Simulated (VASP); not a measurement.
# Hf19Cl4O36 in VASP: single point with PBE+D3(BJ)

Aim: the single point of Hf19Cl4O36 with PBE+D3(BJ).

Program: VASP 6.6.1. These are calculated values, not measurements. Logs are shortened: lines on timing, memory, paths and dates and some standing lists are left out, and cuts for length are marked.

## (1) The cell of the first run

The cell holds a slab with vacuum, 59 atoms: a = 10.776 Å, b = 10.776 Å, c = 19.899 Å, α = 90.00°, β = 90.00°, γ = 60.00°.

## (2) Single point, PBE+D3(BJ)

The input, INCAR:

```
SYSTEM = Hf19Cl4O36
  ALGO = Normal
  EDIFF = 1E-6
  ENCUT = 520
  GGA = PE
  GGA_COMPAT = .False.
  ISIF = 2
  ISMEAR = 0
  IVDW = 12
  LASPH = .True.
  LCHARG = .False.
  LREAL = Auto
  LWAVE = .False.
  NBANDS = 252
  NELM = 120
  NELMDL = -8
  PREC = Accurate
  SIGMA = 0.03
```

The input, KPOINTS:

```
k-points
0
Gamma
  1 1 1
  0 0 0
```

The input, POSCAR:

```
Hf19Cl4O36
1.0
   10.7763070000      0.0000000000      0.0000000000
    5.3881540000      9.3325560000      0.0000000000
    0.0000000000      0.0000000000     19.8994090000
Hf O Cl
19 36 4
Direct
    0.8888890036      0.2222219722      0.1624789962
    0.2222220276      0.2222219722      0.1624789962
    0.5555559796      0.2222219722      0.1624789962
    0.8888890224      0.5555559484      0.1624789962
    0.2222220464      0.5555559484      0.1624789962
    0.5555559984      0.5555559484      0.1624789962
    0.8888890594      0.8888889603      0.1624789962
    0.2222219906      0.8888889603      0.1624789962
    0.5555560354      0.8888889603      0.1624789962
   -0.0006223220     -0.0003507078      0.3047369397
    0.3343235072     -0.0003909969      0.3047400051
    0.6668273514     -0.0003148119      0.3053293191
   -0.0004741670      0.3342433734      0.3047059337
    0.3292647287      0.3291613787      0.3043330081
    0.6748143918      0.3292136688      0.3043432094
   -0.0003022838      0.6667800333      0.3053360529
    0.3289751426      0.6753893574      0.3042966251
    0.6668678899      0.6667611745      0.3053338921
    0.4453037020      0.4429557133      0.4695779659
    0.1087304632      0.4423220177      0.3413821988
    0.4453424793      0.4429579635      0.3606606608
    0.7822755970      0.4423349830      0.3413711935
    0.1087285321      0.7823150485      0.3414645128
    0.4423060475      0.7822711163      0.3415095393
    0.7778294029      0.7776911277      0.3447176748
    0.1111161682      0.1110946455      0.3426029386
    0.4423149675      0.1087563793      0.3414614474
    0.7822402912      0.1087679517      0.3414651159
    0.0000000000      0.0000000000      0.1993260202
    0.3333330240      0.0000000000      0.1993260202
    0.6666669760      0.0000000000      0.1993260202
    0.0000000370      0.3333330119      0.1993260202
    0.3333329682      0.3333330119      0.1993260202
    0.6666670130      0.3333330119      0.1993260202
   -0.0000000370      0.6666669881      0.1993260202
    0.3333329870      0.6666669881      0.1993260202
    0.6666670318      0.6666669881      0.1993260202
    0.8882834173      0.2224879229      0.2669582298
    0.2225596401      0.2224765648      0.2669600389
    0.5517442026      0.2298221409      0.2695686590
    0.8874375842      0.5584666194      0.2672004480
    0.2302508172      0.5516203707      0.2697326338
    0.5514740452      0.5516673031      0.2697091155
    0.8874384840      0.8874515192      0.2672266799
    0.2225492723      0.8882705874      0.2669684813
    0.5584332470      0.8874361965      0.2672328108
    0.7777779724      0.7777780278      0.1256320225
    0.1111109964      0.7777780278      0.1256320225
    0.4444440204      0.7777780278      0.1256320225
    0.7777780094      0.1111110397      0.1256320225
    0.1111109406      0.1111110397      0.1256320225
    0.4444439646      0.1111110397      0.1256320225
    0.7777779536      0.4444440516      0.1256320225
    0.1111109776      0.4444440516      0.1256320225
    0.4444440016      0.4444440516      0.1256320225
    0.1915392180      0.5703446087      0.4652823106
    0.5719294994      0.1891538610      0.4656960918
    0.5722672340      0.5697503449      0.4654195509
    0.4448861207      0.4432992419      0.5889244248
```

Potentials or basis: VASP PAW PBE potentials, release 64 (Hf_pv, O, Cl).

On the command line:

```console
> cat potpaw_PBE.64/Hf_pv/POTCAR potpaw_PBE.64/O/POTCAR potpaw_PBE.64/Cl/POTCAR > POTCAR
> mpirun -np 1 vasp_gam > vasp.out
```

OUTCAR:

```text
SYSTEM = Hf19Cl4O36
   EDIFF = 1E-6
   ENCUT = 520
   GGA = PE
   ISIF = 2
   ISMEAR = 0
   IVDW = 12
   LASPH = .True.
   LREAL = Auto
   NELM = 120
   NELMDL = -8
   PREC = Accurate
 IVDW          = 12

 ion  position               nearest neighbor table
   1  0.889  0.222  0.162-  38 2.08  51 2.20  50 2.20  29 2.20  34 2.20  53 2.20  32 2.20  15 3.46
                            13 3.51  10 3.51   8 3.59   7 3.59   2 3.59   3 3.59   6 3.59   4 3.59
   2  0.222  0.222  0.162-  39 2.08  52 2.20  30 2.20  32 2.20  33 2.20  51 2.20  54 2.20  14 3.46
                            13 3.51  11 3.51   1 3.59   8 3.59   4 3.59   9 3.59   3 3.59   5 3.59
   3  0.556  0.222  0.162-  40 2.13  31 2.20  50 2.20  55 2.20  34 2.20  52 2.20  33 2.20  12 3.52
                            15 3.53  14 3.53   9 3.59   1 3.59   7 3.59   2 3.59   5 3.59   6 3.59
   4  0.889  0.556  0.162-  41 2.08  54 2.20  37 2.20  35 2.20  47 2.20  53 2.20  32 2.20  13 3.50
                            18 3.52  16 3.52   9 3.59   6 3.59   5 3.59   7 3.59   2 3.59   1 3.59
   5  0.222  0.556  0.162-  42 2.14  55 2.20  36 2.20  48 2.20  35 2.20  54 2.20  33 2.20  16 3.52
                            14 3.53  17 3.53   7 3.59   8 3.59   4 3.59   6 3.59   3 3.59   2 3.59
   6  0.556  0.556  0.162-  43 2.14  53 2.20  49 2.20  37 2.20  34 2.20  36 2.20  55 2.20  18 3.52
                            15 3.53  17 3.53   4 3.59   9 3.59   1 3.59   8 3.59   5 3.59   3 3.59
   7  0.889  0.889  0.162-  44 2.08  48 2.20  35 2.20  29 2.20  47 2.20  50 2.20  31 2.20  10 3.50
                            12 3.52  16 3.52   8 3.59   5 3.59   1 3.59   9 3.59   3 3.59   4 3.59
   8  0.222  0.889  0.162-  45 2.08  48 2.20  36 2.20  29 2.20  49 2.20  51 2.20  30 2.20  17 3.45
                            11 3.51  10 3.51   7 3.59   1 3.59   5 3.59   2 3.59   6 3.59   9 3.59
   9  0.556  0.889  0.162-  46 2.08  47 2.20  37 2.20  31 2.20  52 2.20  49 2.20  30 2.20  11 3.50
[... 4 lines left out ...]
                             2 3.51   8 3.51  17 3.52  14 3.52  12 3.58  18 3.59  13 3.61  10 3.61
  12  0.667  1.000  0.305-  31 2.11  44 2.19  46 2.19  25 2.22  28 2.22  27 2.22  40 2.26   7 3.52
                             9 3.52   3 3.52  10 3.58  11 3.58  16 3.59  18 3.59  14 3.59  15 3.59
  13  1.000  0.334  0.305-  32 2.10  22 2.15  20 2.16  38 2.21  39 2.21  26 2.21  41 2.22   4 3.50
                             1 3.51   2 3.51  14 3.53  15 3.53  18 3.58  16 3.58  10 3.61  11 3.61
  14  0.329  0.329  0.304-  33 2.09  39 2.13  27 2.19  20 2.19  42 2.19  40 2.19  21 2.42   2 3.46
                            11 3.52   3 3.53  13 3.53   5 3.53  12 3.59  16 3.60  15 3.72  17 3.73
  15  0.675  0.329  0.304-  34 2.09  38 2.13  28 2.19  22 2.19  43 2.19  40 2.19  21 2.42   1 3.46
                            10 3.52   3 3.53   6 3.53  13 3.53  12 3.59  18 3.60  14 3.72  17 3.73
  16  1.000  0.667  0.305-  35 2.11  41 2.19  44 2.19  25 2.21  20 2.21  23 2.22  42 2.27   4 3.52
                             7 3.52   5 3.52  13 3.58  10 3.59  18 3.59  12 3.59  14 3.60  17 3.60
  17  0.329  0.675  0.304-  36 2.09  45 2.12  23 2.18  24 2.18  42 2.19  43 2.19  21 2.44   8 3.45
                            11 3.52  10 3.52   6 3.53   5 3.53  18 3.60  16 3.60  15 3.73  14 3.73
  18  0.667  0.667  0.305-  37 2.11  41 2.19  46 2.19  22 2.21  25 2.21  24 2.22  43 2.26   4 3.52
                             9 3.52   6 3.52  13 3.58  11 3.59  16 3.59  12 3.59  15 3.60  17 3.60
  19  0.445  0.443  0.470-  21 2.17  58 2.37  56 2.37  57 2.37  59 2.37
  20  0.109  0.442  0.341-  13 2.16  14 2.19  16 2.21
  21  0.445  0.443  0.361-  19 2.17  15 2.42  14 2.42  17 2.44
[... 290 lines left out ...]
   GGA     = PE    functional components
   LHFCALC =     F    Hartree Fock is set to
   AEXX    =    0.0000 exact exchange contribution
   IVDW    =    12    specifies the selected vdW correction
   LEPSILON=     F    determine dielectric tensor
   LRPA    =     F    only Hartree local field effects (RPA)
 non-spin polarized calculation
 Gauss-broadening in eV      SIGMA  =   0.03
  energy-cutoff  :      520.00
  volume of cell :     2001.29
 maximum number of plane-waves:     26902
   NGX = 41   NGY = 41   NGZ = 73

 number of electron     434.0000015 magnetization

 Free energy of the ion-electron system (eV)
  ---------------------------------------------------
  ext. energy  EPLUGINS =         0.00000000
  ---------------------------------------------------
  free energy    TOTEN  =      -560.06109739 eV

  energy without entropy =     -560.06109739  energy(sigma->0) =     -560.06109739

 E-fermi :  -2.8881     XC(G=0):  -4.8583

 val. band max:       -3.1125181640   @ k =   0.0000   0.0000   0.0000
 cond. band min:       0.8646012696   @ k =   0.0000   0.0000   0.0000
 fundamental gap:      3.9771194336
 Fermi energy:        -2.8881158302

 k-point     1 :       0.0000    0.0000    0.0000
  band No.  band energies     occupation
      1     -33.5081      2.00000
      2     -33.4693      2.00000
      3     -33.4678      2.00000
      4     -33.4620      2.00000
      5     -33.4476      2.00000
      6     -33.4448      2.00000
[... 221 lines left out ...]
    228       1.1935      0.00000
    229       1.2130      0.00000
 [bands above 229 left out]

------------------------ aborting loop because EDIFF is reached ----------------------------------------

 Edisp (eV)   -9.07547

 E8    (eV) :    -4.0577

  FORCE on cell =-STRESS in cart. coord.  units (eV):
  Direction    XX          YY          ZZ          XY          YZ          ZX
  --------------------------------------------------------------------------------------
  -------------------------------------------------------------------------------------
  Total     -68.12579   -67.98166    -5.41458     0.01240     0.04471     0.00337
  in kB     -54.53953   -54.42415    -4.33476     0.00993     0.03579     0.00269
  external pressure =      -37.77 kB  Pullay stress =        0.00 kB

 VOLUME and BASIS-vectors are now :
 -----------------------------------------------------------------------------
  energy-cutoff  :      520.00
  volume of cell :     2001.29
      direct lattice vectors                 reciprocal lattice vectors
    10.776307000  0.000000000  0.000000000     0.092796168 -0.053575896  0.000000000
     5.388154000  9.332556000  0.000000000     0.000000000  0.107151781  0.000000000
     0.000000000  0.000000000 19.899409000     0.000000000  0.000000000  0.050252749

 POSITION                                       TOTAL-FORCE (eV/Angst)
 -----------------------------------------------------------------------------------
     10.77631      2.07390      3.23324         0.025390     -0.017367      0.168116
      3.59210      2.07390      3.23324        -0.027031     -0.018660      0.167396
      7.18421      2.07390      3.23324         0.000414      0.059544      0.609695
     12.57236      5.18476      3.23324        -0.001140      0.027110      0.384854
      5.38815      5.18476      3.23324         0.059536     -0.037389      0.622208
      8.98026      5.18476      3.23324        -0.058576     -0.037366      0.620373
[... 51 lines left out ...]
      9.23683      5.31723      9.26157        -0.077127     -0.042646      0.001394
      7.18279      4.13711     11.71925        -0.000022      0.002241     -0.091229
 -----------------------------------------------------------------------------------
    total drift:                                0.017263      0.008773      0.020521

  FREE ENERGIE OF THE ION-ELECTRON SYSTEM (eV)
  ---------------------------------------------------
  free  energy   TOTEN  =      -569.1365675600 eV

  energy  without entropy=     -569.1365675600  energy(sigma->0) =     -569.13656756
```

It took 46 min on 1 thread of Intel Xeon 8259CL, shared host; peak memory 1.7 GiB.

What came out:

```yaml
Free_energy: -569.1366 eV
Largest_force: 0.653 eV/Å
Band_gap_on_the_k_mesh: 3.98 eV
Dispersion_energy_per_atom: -0.154 eV
```

Forces in eV/Å, atoms in the order of the input:
```
Hf   0.025 -0.017  0.168
Hf  -0.027 -0.019  0.167
Hf   0.000  0.060  0.610
Hf  -0.001  0.027  0.385
Hf   0.060 -0.037  0.622
Hf  -0.059 -0.037  0.620
Hf  -0.027 -0.009  0.387
Hf   0.000  0.037  0.156
Hf   0.026 -0.010  0.389
Hf  -0.011 -0.006 -0.165
Hf   0.008 -0.005 -0.165
Hf   0.001 -0.023 -0.170
Hf  -0.001  0.010 -0.165
Hf  -0.040 -0.025 -0.181
Hf   0.042 -0.023 -0.181
Hf  -0.020  0.012 -0.170
Hf   0.002  0.050 -0.183
Hf   0.020  0.011 -0.169
Hf  -0.001  0.004 -0.020
O   -0.002 -0.013 -0.098
O    0.002 -0.001  0.025
O    0.004 -0.012 -0.099
O    0.006  0.007 -0.100
O   -0.009  0.010 -0.099
O   -0.001 -0.001 -0.098
O    0.003  0.002 -0.096
O   -0.015  0.004 -0.100
O    0.009  0.001 -0.101
O   -0.051 -0.035  0.221
O    0.058 -0.034  0.214
O   -0.008  0.470  0.418
O    0.003  0.066  0.211
O   -0.146 -0.076  0.082
O    0.139 -0.070  0.081
O    0.424 -0.252  0.429
O    0.002  0.171  0.074
O   -0.425 -0.245  0.429
O   -0.012  0.013 -0.002
O    0.015  0.008 -0.003
O   -0.003  0.000 -0.007
O    0.002  0.008 -0.005
O   -0.001 -0.003 -0.005
O   -0.001  0.000 -0.007
O   -0.002 -0.001 -0.010
O    0.006 -0.019 -0.002
O    0.008 -0.001 -0.005
O   -0.002 -0.003 -0.329
O    0.013 -0.059 -0.357
O   -0.012 -0.054 -0.355
O   -0.042  0.038 -0.357
O    0.004  0.001 -0.356
O    0.037  0.034 -0.358
O   -0.053  0.019 -0.355
O    0.051  0.018 -0.357
O    0.000  0.006 -0.372
Cl   0.075 -0.044  0.002
Cl   0.001  0.088  0.001
Cl  -0.077 -0.043  0.001
Cl   0.000  0.002 -0.091
```

Caveat: the k points lie up to 0.67 Å⁻¹ apart; there is no dipole correction, which matters where the two faces differ; spin-orbit coupling is left out, which moves the levels of the heavy elements.
